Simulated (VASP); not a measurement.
Computed with LDA (Ceperley-Alder, Perdew-Zunger), VASP's LDA PAW potentials (set 64) (plane waves; VASP).

VASP ran on this input.

POSCAR:
```
Ta
1
   -1.6299259663     1.6299259663     1.6299259663
    1.6299259663    -1.6299259663     1.6299259663
    1.6299259663     1.6299259663    -1.6299259663
Ta
1
Direct
  0.0000000000   0.0000000000   0.0000000000
```

### INCAR
```
! general
SYSTEM  = Ta
PREC    = Accurate
ENCUT   = 400
LREAL   = .FALSE.   ! projection in real space or not
LASPH   = .TRUE.   ! aspherical one-centre terms
ICHARG  = 11

! electronic loop
EDIFF   = 1E-7   ! SCF stop (eV)
NELM    = 100   ! most electronic steps
ALGO    = Normal
LMAXMIX = 6   ! l cut-off of mixed one-centre charges

! smearing
ISMEAR  = 0   ! Gaussian
SIGMA   = 0.05   ! width (eV)

! output
LWAVE   = .FALSE.
LCHARG  = .FALSE.
LORBIT  = 11   ! lm-projected
```

KPOINTS:
```
k-points along high-symmetry lines
15
Line-mode
Reciprocal
  0.000000   0.000000   0.000000 ! GAMMA
  0.500000  -0.500000   0.500000 ! H

  0.500000  -0.500000   0.500000 ! H
  0.000000  -0.000000   0.500000 ! N

  0.000000  -0.000000   0.500000 ! N
  0.000000   0.000000   0.000000 ! GAMMA

  0.000000   0.000000   0.000000 ! GAMMA
  0.250000   0.250000   0.250000 ! P

  0.250000   0.250000   0.250000 ! P
  0.500000  -0.500000   0.500000 ! H

  0.250000   0.250000   0.250000 ! P
  0.000000  -0.000000   0.500000 ! N
```

POTCAR, in this order: Ta_pv (LDA.64 set). Program: vasp_std. Read from the step before: CHGCAR.

The resulting files:

**OSZICAR**
```
       N       E                     dE             d eps       ncg     rms          rms(c)
DAV:   1     0.379373663819E+02    0.37937E+02   -0.58518E+03  1620   0.966E+02
DAV:   2    -0.130045356777E+02   -0.50942E+02   -0.49953E+02  2091   0.224E+02
DAV:   3    -0.135416096297E+02   -0.53707E+00   -0.51251E+00  2021   0.233E+01
DAV:   4    -0.135464436707E+02   -0.48340E-02   -0.46967E-02  2009   0.143E+00
DAV:   5    -0.135465204547E+02   -0.76784E-04   -0.76672E-04  1901   0.104E-01
DAV:   6    -0.135465228878E+02   -0.24331E-05   -0.24328E-05  2123   0.941E-03
DAV:   7    -0.135465229452E+02   -0.57399E-07   -0.58205E-07  1675   0.808E-04
   1 F= -.13546523E+02 E0= -.13543729E+02  d E =-.558801E-02
```

File OUTCAR:
```
 val. band max:        6.3560161708   @ k =   0.0000   0.0000   0.0357

 cond. band min:       6.3785750548   @ k =   0.0357  -0.0357   0.0357



 k-point     1 :       0.0000    0.0000    0.0000
  band No.  band energies     occupation
      1     -27.0182      2.00000
      2     -27.0182      2.00000
      3     -27.0182      2.00000
      4      -2.2596      2.00000
      5       6.3957      0.48867
      6       6.3957      0.48867
      7       6.3957      0.48867
      8       9.7957      0.00000
      9       9.7957      0.00000

 k-point     2 :       0.0357   -0.0357    0.0357
  band No.  band energies     occupation
      1     -27.0444      2.00000
      2     -27.0296      2.00000
      3     -27.0296      2.00000
      4      -2.1382      2.00000
      5       6.3786      0.83561
      6       6.3786      0.83561
      7       6.4522      0.02206
      8       9.5879      0.00000
      9       9.8653      0.00000

 k-point     3 :       0.0714   -0.0714    0.0714
  band No.  band energies     occupation
      1     -27.1194      2.00000
      2     -27.0633      2.00000
      3     -27.0633      2.00000
      4      -1.7823      2.00000
      5       6.3392      1.63469
      6       6.3392      1.63468
      7       6.6207      0.00000
      8       9.0229      0.00000
      9      10.0654      0.00000

 k-point     4 :       0.1071   -0.1071    0.1071
  band No.  band energies     occupation
      1     -27.2322      2.00000
      2     -27.1178      2.00000
      3     -27.1178      2.00000
      4      -1.2162      2.00000
      5       6.3088      1.92252
      6       6.3088      1.92252
      7       6.8989      0.00000
      8       8.2269      0.00000
      9      10.3668      0.00000

 k-point     5 :       0.1429   -0.1429    0.1429
  band No.  band energies     occupation
      1     -27.3676      2.00000
      2     -27.1907      2.00000
      3     -27.1907      2.00000
      4      -0.4794      2.00000
...
```

The density is held fixed in this step, so its total energy and stress have no physical meaning. The occupations come from filling the k-points of the path alone, not a mesh over the whole zone, so they and the Fermi level they imply aren't those of the crystal. The printed band edges don't mean a gap: Ta is a metal. Unless said otherwise, spin-orbit coupling is left out, though it shifts the bands of the heavy elements here.

The compound is Ta in the bcc structure. It was relaxed first.
